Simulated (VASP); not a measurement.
# Te8Mo3W in VASP: single point with PBE

Aim: the single point of Te8Mo3W with PBE.

All numbers are computed with VASP 6.6.1; they aren't measurements. Logs are shortened: lines on timing, memory, paths and dates and some standing lists are left out, and cuts for length are marked.

### 1 The cell of the first run

The cell holds a slab with vacuum, 12 atoms: a = 6.983 Å, b = 7.274 Å, c = 36.290 Å, α = 90.12°, β = 90.00°, γ = 118.68°.

### 2 Single point, PBE

INCAR reads:

```
ALGO = Normal
EDIFF = 1E-6
ENCUT = 500
GGA = PE
GGA_COMPAT = F
ISIF = 2
ISMEAR = 0
LASPH = T
LCHARG = T
LELF = T
LREAL = F
LVHAR = T
LWAVE = F
NBANDS = 64
NELM = 120
PREC = Accurate
SIGMA = 0.1
```

KPOINTS reads:

```
k-points
0
Gamma
  4 4 1
```

POSCAR reads:

```
Te8Mo3W
1.0
    0.0000000000     -6.9828254400      0.0000000000
    6.3817328800      3.4914127200      0.0000000000
   -0.0860124500      0.0000000000     36.2903267200
Te W Mo
8 1 3
Direct
    0.6645760600      0.0791521300      0.4434726800
    0.1645760600      0.0791521300      0.4434726800
    0.8354239400      0.9208478700      0.5565273200
    0.3354239400      0.9208478700      0.5565273200
    0.6603744500      0.5707489000      0.4592964200
    0.1603744500      0.5707489000      0.4592964200
    0.8396255500      0.4292511000      0.5407035800
    0.3396255500      0.4292511000      0.5407035800
    0.5343262200      0.8186524400      0.5025346300
    0.0343262200      0.8186524400      0.5025346300
    0.9656737800      0.1813475600      0.4974653700
    0.4656737800      0.1813475600      0.4974653700
```

Potentials or basis: VASP PAW PBE potentials, release 64 (Te, W_sv, Mo_sv).

Run with:

```console
$ cat potpaw_PBE.64/Te/POTCAR potpaw_PBE.64/W_sv/POTCAR potpaw_PBE.64/Mo_sv/POTCAR > POTCAR
$ mpirun -np 1 vasp_std > vasp.out
```

OUTCAR:

```text
EDIFF = 1E-6
   ENCUT = 500
   GGA = PE
   ISIF = 2
   ISMEAR = 0
   LASPH = T
   LREAL = F
   NELM = 120
   PREC = Accurate

 ion  position               nearest neighbor table
   1  0.665  0.079  0.443-  12 2.70  11 2.70   9 2.72   2 3.49   2 3.49   5 3.63   6 3.63
   2  0.165  0.079  0.443-  11 2.70  12 2.70  10 2.72   1 3.49   1 3.49   6 3.63   5 3.63
   3  0.835  0.921  0.557-  10 2.70   9 2.70  11 2.72   4 3.49   4 3.49   7 3.63   8 3.63
   4  0.335  0.921  0.557-   9 2.70  10 2.70  12 2.72   3 3.49   3 3.49   8 3.63   7 3.63
   5  0.660  0.571  0.459-  10 2.83   9 2.83  12 2.85   6 3.49   6 3.49   7 3.55   8 3.55   1 3.63
                             2 3.63
   6  0.160  0.571  0.459-   9 2.83  10 2.83  11 2.85   5 3.49   5 3.49   8 3.55   7 3.55   2 3.63
                             1 3.63
   7  0.840  0.429  0.541-  12 2.83  11 2.83  10 2.85   8 3.49   8 3.49   5 3.55   6 3.55   3 3.63
                             4 3.63
   8  0.340  0.429  0.541-  11 2.83  12 2.83   9 2.85   7 3.49   7 3.49   6 3.55   5 3.55   4 3.63
                             3 3.63
   9  0.534  0.819  0.503-   4 2.70   3 2.70   1 2.72   6 2.83   5 2.83   8 2.85  12 2.91  11 2.91
                            10 3.49  10 3.49
  10  0.034  0.819  0.503-   3 2.70   4 2.70   2 2.72   5 2.83   6 2.83   7 2.85  11 2.91  12 2.91
                             9 3.49   9 3.49
  11  0.966  0.181  0.497-   2 2.70   1 2.70   3 2.72   8 2.83   7 2.83   6 2.85  10 2.91   9 2.91
                            12 3.49  12 3.49
  12  0.466  0.181  0.497-   1 2.70   2 2.70   4 2.72   7 2.83   8 2.83   5 2.85   9 2.91  10 2.91
                            11 3.49  11 3.49

  LATTYP: Found a base centered monoclinic cell.
 ALAT       =    12.7634657600
 B/A-ratio  =     0.5470947759
 C/A-ratio  =     2.8433052066
 COS(beta)  =    -0.0023701139

  Lattice vectors:

 A1 = (   6.3817328800,  -3.4914127200,   0.0000000000)
 A2 = (   6.3817328800,   3.4914127200,   0.0000000000)
 A3 = (  -0.0860124500,   0.0000000000,  36.2903267200)

Analysis of symmetry for initial positions (statically):
=====================================================================
 Subroutine PRICEL returns:
 Original cell was already a primitive cell.

 Routine SETGRP: Setting up the symmetry group for a
 base centered monoclinic supercell.

 Subroutine GETGRP returns: Found  2 space group operations
 (whereof  1 operations were pure point group operations)
 out of a pool of  4 trial point group operations.

The static configuration has the point symmetry C_1 .
 The point group associated with its full space group is C_1h.

Analysis of symmetry for dynamics (positions and initial velocities):
=====================================================================
 Subroutine PRICEL returns:
 Original cell was already a primitive cell.

 Routine SETGRP: Setting up the symmetry group for a
 base centered monoclinic supercell.

 Subroutine GETGRP returns: Found  2 space group operations
 (whereof  1 operations were pure point group operations)
 out of a pool of  4 trial point group operations.

The dynamic configuration has the point symmetry C_1 .
 The point group associated with its full space group is C_1h.

 Subroutine INISYM returns: Found  2 space group operations
 (whereof  1 operations are pure point group operations),
 and found     1 'primitive' translations

----------------------------------------------------------------------------------------

                                     Primitive cell

  volume of cell :    1617.1887

  direct lattice vectors                    reciprocal lattice vectors
     0.000000000 -6.982825440  0.000000000     0.078348626 -0.143208506  0.000185696
     6.381732880  3.491412720  0.000000000     0.156697251  0.000000000  0.000371391
    -0.086012450  0.000000000 36.290326720     0.000000000  0.000000000  0.027555552

  length of vectors
     6.982825440  7.274371267 36.290428650     0.163239756  0.156697691  0.027555552

  position of ions in fractional coordinates (direct lattice)
     0.664576060  0.079152130  0.443472680
     0.164576060  0.079152130  0.443472680
     0.835423940  0.920847870  0.556527320
     0.335423940  0.920847870  0.556527320
[... 26 lines left out ...]
 KPOINTS: k-points

Automatic generation of k-mesh.
 Grid dimensions read from file:
 generate k-points for:    4    4    1

 Generating k-lattice:

  Cartesian coordinates                     Fractional coordinates (reciprocal lattice)
     0.019587156 -0.035802127  0.000046424     0.250000000  0.000000000  0.000000000
     0.039174313  0.000000000  0.000092848     0.000000000  0.250000000  0.000000000
     0.000000000  0.000000000  0.027555552     0.000000000  0.000000000  1.000000000

  Length of vectors
     0.040809939  0.039174423  0.027555552

  Shift w.r.t. Gamma in fractional coordinates (k-lattice)
     0.000000000  0.000000000  0.000000000

 Subroutine IBZKPT returns following result:
 ===========================================

 Found      7 irreducible k-points:

 Following reciprocal coordinates:
            Coordinates               Weight
  0.000000  0.000000  0.000000      1.000000
  0.250000 -0.000000 -0.000000      4.000000
  0.500000 -0.000000 -0.000000      2.000000
  0.000000  0.250000 -0.000000      2.000000
  0.250000  0.250000 -0.000000      4.000000
  0.500000  0.250000 -0.000000      2.000000
  0.000000  0.500000 -0.000000      1.000000
   k-points           NKPTS =      7   k-points in BZ     NKDIM =      7   number of bands    NBANDS=     64
   number of dos      NEDOS =    301   number of ions     NIONS =     12
   total plane-waves  NPLWV = 787320
   dimension x,y,z NGX =    54 NGY =   54 NGZ =  270
   dimension x,y,z NGXF=   108 NGYF=  108 NGZF=  540
   ions per type =               8   1   3
   NGX,Y,Z   is equivalent  to a cutoff of  12.86, 12.34, 12.37 a.u.
   NGXF,Y,Z  is equivalent  to a cutoff of  25.71, 24.68, 24.74 a.u.
 SYSTEM =  unknown system
   PREC   = accura    normal or accurate (medium, high low for compatibility)
   ISTART =      0    job   : 0-new  1-cont  2-samecut
   ICHARG =      2    charge: 1-file 2-atom 10-const
   ISPIN  =      1    spin polarized calculation?
   LNONCOLLINEAR =      F non collinear calculations
   LSORBIT =      F    spin-orbit coupling
   LASPH  =      T    aspherical Exc in radial PAW
   ENCUT  =  500.0 eV  36.75 Ry    6.06 a.u.  12.73 13.26 66.17*2*pi/ulx,y,z
   NELM   =    120;   NELMIN=  2; NELMDL= -5     # of ELM steps
   EDIFF  = 0.1E-05   stopping-criterion for ELM
   LREAL  =      F    real-space projection
   EDIFFG = 0.1E-04   stopping-criterion for IOM
   NSW    =      0    number of steps for IOM
   IBRION =     -1    ionic relax: 0-MD 1-quasi-New 2-CG
   NFREE  =      0    steps in history (QN), initial steepest desc. (CG)
   ISIF   =      2    stress and relaxation
   ISYM   =      2    0-nonsym 1-usesym 2-fastsym
   POTIM  = 0.5000    time-step for ionic-motion
   TEBEG  =    0.0;   TEEND  =   0.0 temperature during run
   PSTRESS=    0.0 pullay stress
   NELECT =     104.0000    total number of electrons
   NUPDOWN=      -1.0000    fix difference up-down
   EMIN   =  10.00;   EMAX   =-10.00  energy-range for DOS
   EFERMI =   0.00;   METHOD = LEGACY
   ISMEAR =     0;   SIGMA  =   0.10  broadening in eV -4-tet -1-fermi 0-gaus
   EFERMI_NEDOS =   21; number of points for ismear=-14 and -15
   IALGO  =     38    algorithm
   IMIX   =      4    mixing-type and parameters
     AMIX     =   0.40;   BMIX     =  1.00
     AMIX_MAG =   1.60;   BMIX_MAG =  1.00
  volume/ion in A,a.u.               =     134.77       909.44
  Fermi-wavevector in a.u.,A,eV,Ry     =   0.655892  1.239456  5.853150  0.430194
  Thomas-Fermi vector in A             =   1.726912
   LORBIT       =      0    0 simple, 1 ext, 2 COOP (PROOUT), +10 PAW based schemes
   GGA     = PE    functional components
   LHFCALC =     F    Hartree Fock is set to
   AEXX    =    0.0000 exact exchange contribution
   IVDW    =     0    specifies the selected vdW correction
   LEPSILON=     F    determine dielectric tensor
   LRPA    =     F    only Hartree local field effects (RPA)
 non-spin polarized calculation
 Gauss-broadening in eV      SIGMA  =   0.10
  energy-cutoff  :      500.00
  volume of cell :     1617.19
 maximum number of plane-waves:     41131
 NGX is ok and might be reduce to    54
   NGX = 25   NGY = 27   NGZ =133

 number of electron     103.9999999 magnetization

 Free energy of the ion-electron system (eV)
  ---------------------------------------------------
  ext. energy  EPLUGINS =         0.00000000
  ---------------------------------------------------
  free energy    TOTEN  =       -73.46670341 eV

  energy without entropy =      -73.45280620  energy(sigma->0) =      -73.45975480

 E-fermi :  -2.1168     XC(G=0):  -2.2986

 val. band max:       -2.4403241361   @ k =   0.0000   0.2500  -0.0000
 cond. band min:      -2.0693779134   @ k =   0.0000   0.5000  -0.0000
 fundamental gap:      0.3709462227
 Fermi energy:        -2.1167866357

 k-point     1 :       0.0000    0.0000    0.0000
  band No.  band energies     occupation
      1     -76.3596      2.00000
      2     -63.2177      2.00000
      3     -63.1854      2.00000
      4     -63.1766      2.00000
      5     -40.6555      2.00000
      6     -40.6160      2.00000
[... 458 lines left out ...]
     63       0.6933      0.00000
     64       0.7290      0.00000

------------------------ aborting loop because EDIFF is reached ----------------------------------------

  FORCE on cell =-STRESS in cart. coord.  units (eV):
  Direction    XX          YY          ZZ          XY          YZ          ZX
  --------------------------------------------------------------------------------------
  -------------------------------------------------------------------------------------
  Total       -0.8071590     -0.8343091      1.3714156      0.0000000      0.0000000      0.0629358
  in kB       -0.7996666     -0.8265647      1.3586856      0.0000000      0.0000000      0.0623516
  external PRESSURE =      -0.0891819 kB  Pullay stress =       0.0000000 kB

 VOLUME and BASIS-vectors are now :
 -----------------------------------------------------------------------------
  energy-cutoff  :      500.00
  volume of cell :     1617.19
      direct lattice vectors                 reciprocal lattice vectors
     0.000000000 -6.982825440  0.000000000     0.078348626 -0.143208506  0.000185696
     6.381732880  3.491412720  0.000000000     0.156697251  0.000000000  0.000371391
    -0.086012450  0.000000000 36.290326720     0.000000000  0.000000000  0.027555552

 POSITION                                       TOTAL-FORCE (eV/Angst)
 -----------------------------------------------------------------------------------
      0.46698     -4.36427     16.09377        -0.011446     -0.000000     -0.198038
      0.46698     -0.87285     16.09377         0.000628     -0.000000     -0.104807
      5.82874     -2.61856     20.19656        -0.024261     -0.036544      0.179342
      5.82874      0.87285     20.19656        -0.024261      0.036544      0.179342
      3.60286     -2.61856     16.66802        -0.006794     -0.011941     -0.002991
      3.60286      0.87285     16.66802        -0.006794      0.011941     -0.002991
      2.69286     -4.36427     19.62231         0.052443      0.000000     -0.004119
      2.69286     -0.87285     19.62231         0.026893     -0.000000      0.029331
      5.18120     -0.87285     18.23715         0.036846     -0.000000     -0.002620
      5.18120      2.61856     18.23715        -0.023948     -0.000000      0.000957
      1.11452     -6.10997     18.05318        -0.009653      0.060052     -0.036702
      1.11452     -2.61856     18.05318        -0.009653     -0.060052     -0.036702
 -----------------------------------------------------------------------------------
    total drift:                               -0.000112      0.000000      0.000228

  FREE ENERGIE OF THE ION-ELECTRON SYSTEM (eV)
  ---------------------------------------------------
  free  energy   TOTEN  =       -73.4667034094 eV

  energy  without entropy=      -73.4528061992  energy(sigma->0) =      -73.45975480
```

Run time: 35 min. Hardware: 1 thread of Intel Xeon Platinum 8559C (Emerald Rapids), shared host; peak memory 1.6 GiB.

Results:

```yaml
Free_energy: -73.4667 eV
Largest_force: 0.198 eV/Å
Band_gap_on_the_k_mesh: zero (bands 52 and 53 overlap by 0.01 eV)
```

Forces on the atoms (eV/Å):
```
Te  -0.011  0.000 -0.198
Te   0.001  0.000 -0.105
Te  -0.024 -0.037  0.179
Te  -0.024  0.037  0.179
Te  -0.007 -0.012 -0.003
Te  -0.007  0.012 -0.003
Te   0.052  0.000 -0.004
Te   0.027  0.000  0.029
W    0.037  0.000 -0.003
Mo  -0.024  0.000  0.001
Mo  -0.010  0.060 -0.037
Mo  -0.010 -0.060 -0.037
```

Caveat: spin-orbit coupling is left out, which moves the levels of the heavy elements.
